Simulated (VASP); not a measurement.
Method: HSE06 screened hybrid (exact exchange on a k-mesh reduced by 3x3x1) with D3 dispersion (Becke-Johnson damping), VASP's PBE PAW potentials (set 64) (plane waves; VASP).

VASP ran on this input.

INCAR:
```
ENCUT  =  400   ! plane-wave cut-off (eV)
NKREDX  =  3
SYMPREC  =  1E-4
PRECFOCK  =  Fast
ISYM  =  3
GGA  =  PE   ! PBE
ISMEAR  =  0   ! Gaussian
AEXX  =  0.25
NELM  =  50
ISIF  =  0
LREAL  =  .FALSE.   ! projection in real space or not
LWAVE  =  .FALSE.
NELMIN  =  4
NKREDY  =  3
HFSCREEN  =  0.2   ! 1/Angstrom
LASPH  =  .TRUE.   ! aspherical one-centre terms
LHFCALC  =  .TRUE.
LVHAR  =  .TRUE.
PREC  =  Normal
ALGO  =  Normal   ! blocked Davidson
SIGMA  =  0.05   ! width (eV)
EDIFF  =  1E-5
SYSTEM  =  WS2, 3 layers
IVDW  =  12   ! D3, Becke-Johnson
LCHARG  =  .FALSE.
LMAXMIX  =  6   ! l cut-off of mixed one-centre charges
```

### KPOINTS
```
Automatic mesh
0
Gamma
12 12 1
0 0 0
```

File POSCAR:
```
WS2, 3 layers
3.1535420
  1.0000000129   0.0000000000   0.0000000000
 -0.5000000065   0.8660254081   0.0000000000
  0.0000000000   0.0000000000   9.9580906306
W S
3 6
direct
  0.6666670000   0.3333330000   0.3043245157
  0.6666670000   0.3333330000   0.6956754843
  0.3333330000   0.6666670000   0.5000000000
  0.3333330000   0.6666670000   0.3544292223
  0.3333330000   0.6666670000   0.2541993341
  0.6666670000   0.3333330000   0.5500889773
  0.3333330000   0.6666670000   0.7458006659
  0.3333330000   0.6666670000   0.6455707777
  0.6666670000   0.3333330000   0.4499110227
```

POTCAR, in this order: W S (PBE.64 set). Program: vasp_std. Read from the step before: WAVECAR.

Output of the run:

**stdout**
```
 POSCAR found type information on POSCAR W S
 POSCAR found :  2 types and       9 ions
 Reading from existing POTCAR
 Reading from existing POTCAR

 -----------------------------------------------------------------------------
|                                                                             |
|     EEEEEEE  RRRRRR   RRRRRR   OOOOOOO  RRRRRR      ###     ###     ###     |
|     E        R     R  R     R  O     O  R     R     ###     ###     ###     |
|     E        R     R  R     R  O     O  R     R     ###     ###     ###     |
|     EEEEE    RRRRRR   RRRRRR   O     O  RRRRRR       #       #       #      |
|     E        R   R    R   R    O     O  R   R                               |
|     E        R    R   R    R   O     O  R    R      ###     ###     ###     |
|     EEEEEEE  R     R  R     R  OOOOOOO  R     R     ###     ###     ###     |
|                                                                             |
|     Unsupported xc functional, please specify VDW_S6, VDW_S8, VDW_A1        |
|     and VDW_A2 in the INCAR file.                                           |
|                                                                             |
|       ---->  I REFUSE TO CONTINUE WITH THIS SICK JOB ... BYE!!! <----       |
|                                                                             |
 -----------------------------------------------------------------------------
```

VASP stops with an error: Unsupported xc functional, please specify VDW_S6, VDW_S8, VDW_A1 and VDW_A2 in the INCAR file. ----> I REFUSE TO CONTINUE WITH THIS SICK JOB ... BYE!!! <----

Exact exchange is summed on a reduced mesh (NKRED).

The cell is a sheet with vacuum, built from WS2 (2H layered).
